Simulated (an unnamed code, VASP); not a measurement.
## BP (F-43m): VASP beside the unnamed code

Aim: how closely do two programs agree when they are given the same cell, functional and k mesh? The cell is taken from a series of runs on this material, whose earlier steps may have relaxed, scaled, displaced or heated it; both programs get it as it stands.

Method: plane waves, with VASP 6.6.1 beside it; HSE06, in the unnamed code.

## (1) The starting structure

Symmetry: F-43m, No. 216, cubic system. The conventional cell has a = 4.520 Å, b = 4.520 Å, c = 4.520 Å, α = 90.00°, β = 90.00°, γ = 90.00°. Nearest to B lie 4 P at 1.96 Å. Nearest to P lie 4 B at 1.96 Å. Farther neighbours are not listed.

## (2) the unnamed code: single point, HSE06

The unnamed code runs on its default PAW (the set named soft_2) files.

With cell and atoms fixed, the geometry can't cause a difference; cores, projectors, grids and the points listed under the comparison can.

Contents of input.yaml:

```yaml
crystal:
  lattice:
    - [4.5201892, 0.0, 0.0]
    - [0.0, 0.0, -4.5201892]
    - [0.0, 4.5201892, 0.0]
  atoms:
    - { symbol: B, position: [0.0, 0.0, 0.0] }
    - { symbol: B, position: [0.0, 0.5, 0.5] }
    - { symbol: B, position: [0.5, 0.0, 0.5] }
    - { symbol: B, position: [0.5, 0.5, 0.0] }
    - { symbol: P, position: [0.25, 0.25, 0.75] }
    - { symbol: P, position: [0.25, 0.75, 0.25] }
    - { symbol: P, position: [0.75, 0.25, 0.25] }
    - { symbol: P, position: [0.75, 0.75, 0.75] }
basis:
  ecutwfc: 420.0
  ecutrho_ratio: 4
  xc_grid: 2
  fft_grid_basis: typed
  precision: f64
kpoints:
  mp_grid: { grid: [2, 2, 2] }
hamiltonian:
  xc: hse06
  pseudopotentials: { kind: paw }
scf:
  max_iter: 80
  occupations: { method: fermi_dirac, width: 0.01 }
output:
  forces: true
checkpoint:
  write: "../host.relax.run"
  compress: false
  write_wavefunctions: true
  write_every: 100000
```

On the command line:

```
dft run input.yaml --threads 4 --pin off --max-ram 11304MiB --backend cpu --events-out ev --progress --plain --runs-dir out
```

Numbers of over 12 decimals in the logs are rounded to 6 here.

Log:

```text
exact exchange: scf.exx.singularity resolves to wigner_seitz, which cuts the screened interaction at the faces of the exchange supercell's Wigner-Seitz cell, so that each pair interacts once, at the shortest of its separations (the periodic images that this leaves out come, for a point-like exchange hole, to about 0.019 eV on a filled level). The cut falls within the interaction's reach, and what an exchange supercel [...]
Engine: dft, aarch64-unknown-linux-gnu
Pseudopotentials: kind: paw
Pseudopotential: B, paw, valence charge 3, recommended cutoff 420 eV (normal), B.paw
Pseudopotential: P, paw, valence charge 5, recommended cutoff 420 eV (normal), P.paw
Functional definition: HSE06
  parameter a = 0.25
  parameter omega = 0.11/bohr
  exchange = pbe_x - a*pbe_x_sr(omega) + a*exact_x_sr(omega)
  correlation = pbe_c
Crystal: 8 atoms, lattice volume = 92.357 Å³
Basis set: ecut = 420 eV, 1839 PW (Γ), exchange–correlation on 64×64×64 points (8 copies of the dense FFT grid, shifted against one another)
Bands: 24, of which v1, the nominal top of the filled ones, is band 16 counted from 1 (15 counted from 0)
Symmetry: 96 space group operations
Space group: F-43m (ITA 216), of the structure as read, at distance tolerance 4.5e-5 Å
k-points: 4 of 8
Non-local potential: B, projectors of the file, l = 0: 2, l = 1: 2, l = 2: 1
Non-local potential: P, projectors of the file, l = 0: 2, l = 1: 2, l = 2: 2
PAW form: soft (Blöchl's): semilocal exchange-correlation on the pseudo side does not see the compensation charge
PAW frozen core: B, regenerated for the run's functional, and the local potential with it (the file was generated under x = pbe(κ = 0.804, μ = 0.219515), c = pbe(β = 0.066725))
PAW frozen core: P, regenerated for the run's functional, and the local potential with it (the file was generated under x = pbe(κ = 0.804, μ = 0.219515), c = pbe(β = 0.066725))
PAW one-centre angular grid: B, 110 points (default); XC on 64 Gauss nodes
PAW one-centre angular grid: P, 110 points (default); XC on 64 Gauss nodes
Initial density: superposition of atomic densities (neutral atoms: chi_scale 0, normalization atom), corrected by the library's trained network
Initial wavefunctions: pseudopotential atomic-orbital guess
Functional: x = pbe(κ = 0.804, μ = 0.219515), c = pbe(β = 0.066725), warm-up for x = pbe(κ = 0.804, μ = 0.219515) + 0.25 (exact − pbe) at short range (hse, ω = 0.207870 Å⁻¹), c = pbe(β = 0.066725); HSE06 as pw.x's `hse` composes it (authors' and Libxc's form: `xc: wpbeh`)
SCF iter   1: F=—  HF=-3648.897933 eV  |F-HF|=—  |Δ(HF+E_count)|=         —  Δρ=2.80e-3  dr2=7.67e-3  ethr=1.77e-3  ⟨swp⟩=9.2  Hψ=508  notcnv=0
preconditioner: auto → none  [insulator: Δε(μ)=1.301 eV  Ē_g=10.985 eV  σ=0.010 eV  W_gap=1.00  n_scr=18 (ndim 8)  ℏωp=21.9 eV  f_vac=0.000  D(μ)=0.00/eV (n_scr^D=0)]
SCF iter   2: F=—  HF=-3648.896557 eV  |F-HF|=—  |Δ(HF+E_count)|=   1.38e-3  Δρ=1.09e-3  dr2=9.52e-4  ethr=2.40e-5  ⟨swp⟩=4.8  Hψ=266  notcnv=0  defer=1
iter 3 solved again at ethr=1.18e-7 eV; its pass at ethr=2.98e-6 eV (dr2=3.79e-5 eV) is discarded
SCF iter   3: F=-3648.896481 eV  HF=-3648.896483 eV  |F-HF|=2.57e-6  |Δ(HF+E_count)|=   7.35e-5  Δρ=2.30e-4  dr2=3.87e-5  ethr=1.18e-7  ⟨swp⟩=3.2  Hψ=361  notcnv=0
SCF 1 stopped early in 3 iterations: F = -3648.896481 eV  dr2 = 3.87e-5
  greatest PAW one-centre occupation: 0.770 electrons in one spin orbital (limit 2), on the P atom at site 7 (counted from 0), in its partial waves of l = 0
Initial density: handed on by an earlier stage of this run
Initial wavefunctions: those handed on with the density
Functional: x = pbe(κ = 0.804, μ = 0.219515) + 0.25 (exact − pbe) at short range (hse, ω = 0.207870 Å⁻¹), c = pbe(β = 0.066725); HSE06 as pw.x's `hse` composes it (authors' and Libxc's form: `xc: wpbeh`)
Exchange kernel: α = 0.2500, screened, ω = 0.2079 Å⁻¹, Wigner–Seitz truncation, v(0) = 852.4845 eV·Å³, q-mesh 2×2×2, nearest image of the exchange supercell L = 9.04 Å, pair-density grid 20×20×20, without the augmentation charges, whose exchange is taken in its separable form by FFT convolution over the k-point mesh (sized by the pseudopotential files, 32×32×32 at the most), smooth part of the exact exchange by density-matrix convolution
Frozen-core exchange: fock
SCF iter   1: F=—  HF=-3651.714965 eV  |F-HF|=—  |Δ(HF+E_count)|=         —  Δρ=4.42e-3  dr2=9.90e-3  ethr=1.21e-6  ⟨swp⟩=6.8  Hψ=505  notcnv=0
preconditioner: auto → none  [insulator: Δε(μ)=2.038 eV  Ē_g=12.632 eV  σ=0.010 eV  W_gap=1.00  n_scr=18 (ndim 8)  ℏωp=21.9 eV  f_vac=0.000  D(μ)=0.00/eV (n_scr^D=0)]
SCF iter   2: F=—  HF=-3651.711039 eV  |F-HF|=—  |Δ(HF+E_count)|=   3.93e-3  Δρ=1.99e-3  dr2=2.35e-3  ethr=1.21e-6  ⟨swp⟩=3.0  Hψ=265  notcnv=0
SCF iter   3: F=—  HF=-3651.719893 eV  |F-HF|=—  |Δ(HF+E_count)|=   8.85e-3  Δρ=6.40e-4  dr2=1.98e-4  ethr=1.21e-6  ⟨swp⟩=4.2  Hψ=301  notcnv=0
SCF iter   4: F=—  HF=-3651.719824 eV  |F-HF|=—  |Δ(HF+E_count)|=   6.84e-5  Δρ=7.88e-5  dr2=1.89e-5  ethr=5.76e-7  ⟨swp⟩=2.2  Hψ=161  notcnv=0
SCF iter   5: F=-3651.720017 eV  HF=-3651.720020 eV  |F-HF|=3.44e-6  |Δ(HF+E_count)|=   1.96e-4  Δρ=9.81e-5  dr2=6.36e-6  ethr=9.43e-9  ⟨swp⟩=4.5  Hψ=270  notcnv=0
SCF 2 stopped early in 5 iterations: F = -3651.720017 eV  dr2 = 6.36e-6
  greatest PAW one-centre occupation: 0.768 electrons in one spin orbital (limit 2), on the P atom at site 7 (counted from 0), in its partial waves of l = 0
hybrid outer 1: dexx = +1.125e-2 eV, tail = 2.05e-5 eV
Exchange kernel: α = 0.2500, screened, ω = 0.2079 Å⁻¹, Wigner–Seitz truncation, v(0) = 852.4845 eV·Å³, q-mesh 2×2×2, nearest image of the exchange supercell L = 9.04 Å, pair-density grid 20×20×20, without the augmentation charges, whose exchange is taken in its separable form by FFT convolution over the k-point mesh (sized by the pseudopotential files, 32×32×32 at the most), smooth part of the exact exchange by density-matrix convolution
Frozen-core exchange: fock
SCF iter   1: F=—  HF=-3651.719970 eV  |F-HF|=—  |Δ(HF+E_count)|=         —  Δρ=2.25e-5  dr2=5.11e-7  ethr=3.20e-7  ⟨swp⟩=3.5  Hψ=224  notcnv=0
preconditioner: auto → none  [insulator: Δε(μ)=2.081 eV  Ē_g=12.647 eV  σ=0.010 eV  W_gap=1.00  n_scr=18 (ndim 8)  ℏωp=21.9 eV  f_vac=0.000  D(μ)=0.00/eV (n_scr^D=0)]
SCF iter   2: F=-3651.719970 eV  HF=-3651.719970 eV  |F-HF|=4.56e-9  |Δ(HF+E_count)|=   1.05e-7  Δρ=4.82e-6  dr2=2.56e-8  ethr=1.54e-9  ⟨swp⟩=3.5  Hψ=221  notcnv=0
SCF 3 converged in 2 iterations: F = -3651.719970 eV  dr2 = 2.56e-8
  Residual-converged pass: ⟨swp⟩=3.0  Hψ=192  notcnv=0  max |occ|·‖R‖ = 6.6e-6 eV (tolerance 6.7e-6 eV)  dr2=2.56e-8  dr2_onsite=6.30e-10  max |Δocc| = 0.0e0
hybrid outer 2: dexx = +1.516e-7 eV, tail = 5.37e-8 eV, Δε = 1.80e-3 eV (about 1.59e-4 eV left of the loop's levels)
hybrid SCF converged: 2 outer / 7 inner (+3 warm-up), last move |dexx| = 1.52e-7 eV, tail = 5.37e-8 eV
Stability not checked: this state was not tested for a lower state beside it, because the functional holds exact exchange (a hybrid, or Hartree-Fock), whose exchange loop this test does not read (fock_operator; see scf.lower_state_search)
Free energy (F): -3651.719970 eV
Frozen-core exchange: fock
Harris-Foulkes:  -3651.719970 eV  (|F-HF|=4.56e-9)
Internal energy: -3651.719970 eV  (E = F + TS)
E sigma→0 (E₀):  -3651.719970 eV
Fermi energy:    10.054337 eV
--- Per-component energies (eV) ---
  E_band       = 59.440782
  E_kinetic    = 491.611277
  E_local      = -267.124833  (includes V_loc(G=0)·N_el)
  E_nonlocal   = 176.952030
  E_hartree    = 68.687770
  E_xc         = -310.781860
  E_vxc        = -327.510228  (∫ρ·V_xc dr)
  E_exx        = -55.332924  (= α·E_x^exact, valence–valence)
  E_paw        = -2608.912869  (= ΣΔE_a)
  E_vpaw       = -41.196929  (= ΣTr[D̂ρ^β])
  E_aug_tail   = 0.000003  (compensation charges beyond the density's cutoff)
  E_ewald      = -1146.465735
  E_core_change = -0.352834  (= ΣΔE_core)
  E_smearing   = -0.000000  (= −TS)
  E_closure    = 0.000004  (closes the sum)
  Σ components = -3651.719970   (vs F -3651.719970, Δ=0.00e0)
--- Forces (eV/Å), atoms counted from 1 ---
  atom   1  B      0.00000000    -0.00000000     0.00000000
  atom   2  B     -0.00000000    -0.00000000     0.00000000
  atom   3  B      0.00000000    -0.00000000     0.00000000
  atom   4  B     -0.00000000    -0.00000000     0.00000000
  atom   5  P     -0.00000000    -0.00000000     0.00000000
  atom   6  P     -0.00000000    -0.00000000     0.00000000
  atom   7  P     -0.00000000     0.00000000     0.00000000
  atom   8  P     -0.00000000    -0.00000000     0.00000000
  max |Σ_I F_I| component: 2.60e-22 eV/Å
--- Band table (eV) ---
  k-point 0: bands = [... 12 lower, 4.4569, 9.0141, 9.0141, 9.0141, 11.0946, 11.0946, 11.0946, 11.4525, ... 1 higher]
  k-point 1: bands = [... 12 lower, 6.0258, 6.0258, 6.0258, 6.0258, 11.6659, 11.6659, 14.9436, 14.9436, ... 1 higher]
  k-point 2: bands = [... 12 lower, 6.8885, 6.8885, 6.8885, 6.8885, 13.8546, 13.8546, 13.8546, 13.8546, ... 1 higher]
  k-point 3: bands = [... 12 lower, 7.0769, 7.0769, 7.0769, 7.0769, 13.8840, 13.8840, 13.8840, 13.8840, ... 1 higher]
  guard bands above this table: 3 of the run's 24 bands. The solve was not asked for them (output.publish_guard_bands: true or output.eigenvalues: true publishes all)
```

Elapsed: 2.2 s, on 4 threads of Arm Neoverse V1, shared host; peak memory 0.56 GiB.

## (3) VASP: single point, HSE06

The same cell, functional, mesh and smearing now go to VASP, with its own data sets.

Lines of VASP's logs that name or quote its potential files are left out.

The run reads the wave functions of an earlier VASP run, which isn't shown here.

Contents of INCAR:

```
SYSTEM = BP
PREC = Accurate
ENCUT = 420
EDIFF = 1E-06
NELM = 100
ISMEAR = -1
SIGMA = 0.01
LREAL = .FALSE.
ALGO = Normal
LHFCALC = .TRUE.
AEXX = 0.25
GGA = PE
HFSCREEN = 0.208
LASPH = .TRUE.
NBANDS = 24
PRECFOCK = Fast
LORBIT = 11
LWAVE = .FALSE.
LCHARG = .FALSE.
ISIF = 2
```

Contents of POSCAR:

```
BP
1.0
    4.5201892000      0.0000000000      0.0000000000
    0.0000000000      0.0000000000     -4.5201892000
    0.0000000000      4.5201892000      0.0000000000
B P
4 4
Direct
    0.0000000000      0.0000000000      0.0000000000
    0.0000000000      0.5000000000      0.5000000000
    0.5000000000      0.0000000000      0.5000000000
    0.5000000000      0.5000000000      0.0000000000
    0.2500000000      0.2500000000      0.7500000000
    0.2500000000      0.7500000000      0.2500000000
    0.7500000000      0.2500000000      0.2500000000
    0.7500000000      0.7500000000      0.7500000000
```

Contents of KPOINTS:

```
Automatic mesh
0
Gamma
2 2 2
0 0 0
```

Potentials, in the order of the species: B and P (PBE family, release 64).

On the command line:

```
export OMP_NUM_THREADS=3
mpirun -np 1 vasp_std
```

Log:

```text
[banner, memory and clock lines left out]
running    1 mpi-ranks, on    1 nodes
 distrk:  each k-point on    1 cores,    1 groups
 distr:  one band on    1 cores,    1 groups
 Offloading initialized ...    1 GPUs detected
 POSCAR found type information on POSCAR B P
 POSCAR found :  2 types and       8 ions
 LDA part: xc-table for (Slater+PW92), standard interpolation
 found WAVECAR, reading the header
 POSCAR, INCAR and KPOINTS ok, starting setup
 FFT: planning ... GRIDC
 FFT: planning ... GRID_SOFT
 FFT: planning ... GRID
 reading WAVECAR
 the WAVECAR file was read successfully
 initial charge from wavefunction
 entering main loop
       N       E                     dE             d eps       ncg     rms          rms(c)
DAV:   1    -0.586276595024E+02   -0.58628E+02   -0.92302E-01   192   0.574E+00    0.325E+00
DAV:   2    -0.586355677584E+02   -0.79083E-02   -0.29693E-02   216   0.840E-01    0.218E+00
DAV:   3    -0.586344573256E+02    0.11104E-02   -0.10688E-03   216   0.179E-01    0.126E+00
DAV:   4    -0.586339722233E+02    0.48510E-03   -0.18601E-04   216   0.870E-02    0.708E-01
DAV:   5    -0.586338002589E+02    0.17196E-03   -0.51812E-05   216   0.472E-02    0.394E-01
DAV:   6    -0.586337429639E+02    0.57295E-04   -0.16564E-05   208   0.264E-02    0.219E-01
DAV:   7    -0.586337236835E+02    0.19280E-04   -0.54779E-06   200   0.153E-02    0.122E-01
DAV:   8    -0.586337170664E+02    0.66171E-05   -0.17291E-06   112   0.896E-03    0.691E-02
DAV:   9    -0.586337147737E+02    0.22927E-05   -0.84124E-07   112   0.569E-03    0.376E-02
DAV:  10    -0.586337140048E+02    0.76897E-06   -0.24910E-07   112   0.311E-03
   1 F= -.58633714E+02 E0= -.58633714E+02  d E =-.483413E-13
```

From OUTCAR (step 3):

```text
ion  position               nearest neighbor table
   1  0.000  0.000  0.000-   5 1.96   6 1.96   7 1.96   8 1.96
   2  0.000  0.500  0.500-   5 1.96   6 1.96   7 1.96   8 1.96
   3  0.500  0.000  0.500-   5 1.96   6 1.96   7 1.96   8 1.96
   4  0.500  0.500  0.000-   5 1.96   6 1.96   7 1.96   8 1.96
   5  0.250  0.250  0.750-   1 1.96   2 1.96   3 1.96   4 1.96
   6  0.250  0.750  0.250-   1 1.96   2 1.96   3 1.96   4 1.96
   7  0.750  0.250  0.250-   1 1.96   2 1.96   3 1.96   4 1.96
   8  0.750  0.750  0.750-   1 1.96   2 1.96   3 1.96   4 1.96

  LATTYP: Found a simple cubic cell.
 ALAT       =     4.5201892000

 Subroutine GETGRP returns: Found 24 space group operations
 (whereof 24 operations were pure point group operations)

The static configuration has the point symmetry T_d .

 Found      4 irreducible k-points:

   k-points           NKPTS =      4   k-points in BZ     NKDIM =      8   number of bands    NBANDS=     24

   dimension x,y,z NGX =    30 NGY =   30 NGZ =   30
   dimension x,y,z NGXF=    60 NGYF=   60 NGZF=   60

   ENCUT  =  420.0 eV  30.87 Ry    5.56 a.u.   7.55  7.55  7.55*2*pi/ulx,y,z

   NELECT =      32.0000    total number of electrons

 k-points in reciprocal lattice and weights: Automatic mesh
   0.00000000  0.00000000  0.00000000       0.125
   0.50000000  0.00000000  0.00000000       0.375
   0.50000000  0.50000000  0.00000000       0.375
   0.50000000  0.50000000  0.50000000       0.125

  exchange ACFDT corr.  =         0.00000000  see jH, gK, PRB 81, 115126

 average (electrostatic) potential at core
       1 -21.5066       2 -21.5066       3 -21.5066       4 -21.5066       5 -77.5962
       6 -77.5962       7 -77.5962       8 -77.5962

 E-fermi :   7.4255

 k-point     1 :       0.0000    0.0000    0.0000
  band No.  band energies     occupation
    ...
     12       2.5850      2.00000
     13       2.5850      2.00000
     14       7.1337      2.00000
     15       7.1337      2.00000
     16       7.1337      2.00000
     17       9.2321      0.00000
     18       9.2321      0.00000
     19       9.2321      0.00000
     20       9.5929      0.00000
     21       9.5929      0.00000
    ...

 k-point     2 :       0.5000    0.0000    0.0000
  band No.  band energies     occupation
    ...
     12       3.0761      2.00000
     13       4.1481      2.00000
     14       4.1481      2.00000
     15       4.1481      2.00000
     16       4.1481      2.00000
     17       9.8039      0.00000
     18       9.8039      0.00000
     19      13.0936      0.00000
     20      13.0936      0.00000
     21      13.5103      0.00000
    ...

 k-point     3 :       0.5000    0.5000    0.0000
  band No.  band energies     occupation
    ...
     12       1.3973      2.00000
     13       5.0116      2.00000
     14       5.0116      2.00000
     15       5.0116      2.00000
     16       5.0116      2.00000
     17      11.9969      0.00000
     18      11.9969      0.00000
     19      11.9969      0.00000
     20      11.9969      0.00000
     21      14.8249      0.00000
    ...

  Total        0.8036809      0.8036809      0.8036809      0.0000000      0.0000000      0.0000000
  in kB       13.9419785     13.9419785     13.9419785      0.0000000      0.0000000      0.0000000
  external PRESSURE =      13.9419785 kB  Pullay stress =       0.0000000 kB

  energy-cutoff  :      420.00
  volume of cell :       92.36
      direct lattice vectors                 reciprocal lattice vectors
     4.520189200  0.000000000  0.000000000     0.221229678 -0.000000000  0.000000000
     0.000000000  0.000000000 -4.520189200     0.000000000  0.000000000 -0.221229678
     0.000000000  4.520189200  0.000000000    -0.000000000  0.221229678  0.000000000

 POSITION                                       TOTAL-FORCE (eV/Angst)
 -----------------------------------------------------------------------------------
      0.00000      0.00000      0.00000         0.000000     -0.000000      0.000000
      0.00000      2.26009     -2.26009         0.000000     -0.000000     -0.000000
      2.26009      2.26009      0.00000         0.000000     -0.000000     -0.000000
      2.26009      0.00000     -2.26009        -0.000000     -0.000000      0.000000
      1.13005      3.39014     -1.13005        -0.000000      0.000000      0.000000
      1.13005      1.13005     -3.39014        -0.000000      0.000000      0.000000
      3.39014      1.13005     -1.13005        -0.000000      0.000000      0.000000
      3.39014      3.39014     -3.39014        -0.000000      0.000000      0.000000
 -----------------------------------------------------------------------------------
    total drift:                               -0.000013     -0.000008     -0.000037

  FREE ENERGIE OF THE ION-ELECTRON SYSTEM (eV)
  ---------------------------------------------------
  free  energy   TOTEN  =       -58.6337140048 eV

  energy  without entropy=      -58.6337140048  energy(sigma->0) =      -58.63371400

 total charge
# of ion       s       p       d       tot
------------------------------------------
    1        0.660   1.305   0.000   1.966
    2        0.660   1.305   0.000   1.966
    3        0.660   1.305   0.000   1.966
    4        0.660   1.305   0.000   1.966
    5        0.983   1.615   0.000   2.598
    6        0.983   1.615   0.000   2.598
    7        0.983   1.615   0.000   2.598
    8        0.983   1.615   0.000   2.598
--------------------------------------------------
tot          6.575  11.680   0.000  18.255

[... 1 further part left out ...]
```

The run ends at a pressure of 1.39 GPa.

## (4) Differences

Known differences besides the potentials themselves: exact exchange at q = 0 is treated differently, which shows on coarse meshes; VASP keeps PBE cores, the unnamed code makes them for the functional; VASP takes a coarser grid for exact exchange (PRECFOCK = Fast). Total energies have different zeros and are not compared.

Both answers:

```
              quantity  unnamed  VASP  difference
gap on the k mesh (eV)   2.081  2.098      -0.018
```

A gap on the mesh is an upper bound, since the band edges may lie between its points.

## (5) Summary of results

```
difference in gap on the k mesh (single point, HSE06) : -0.018 eV
```

**Reading.** The difference in gap on the k mesh is -0.018 eV (single point, HSE06), within the 0.08 eV picked in this series as the mark of a large difference. Such differences can come from data sets, numerical settings and the points named under the comparisons, not from the functional's error against experiment.

[Lines on the potential files, build, host, timing and source positions are cut from VASP's logs without a mark.]

[Logs are printed without paths, hosts, clocks, repeated set-up lines and the standing remarks that a program may print on its own settings, such as how far it seeks lower states.]

[Hosts, paths, dates, database ids (printed as entryN), source tags and the programs' standing remarks are cut or masked in the printed files.]

[VASP runs that did not converge can be left out without a line of their own.]
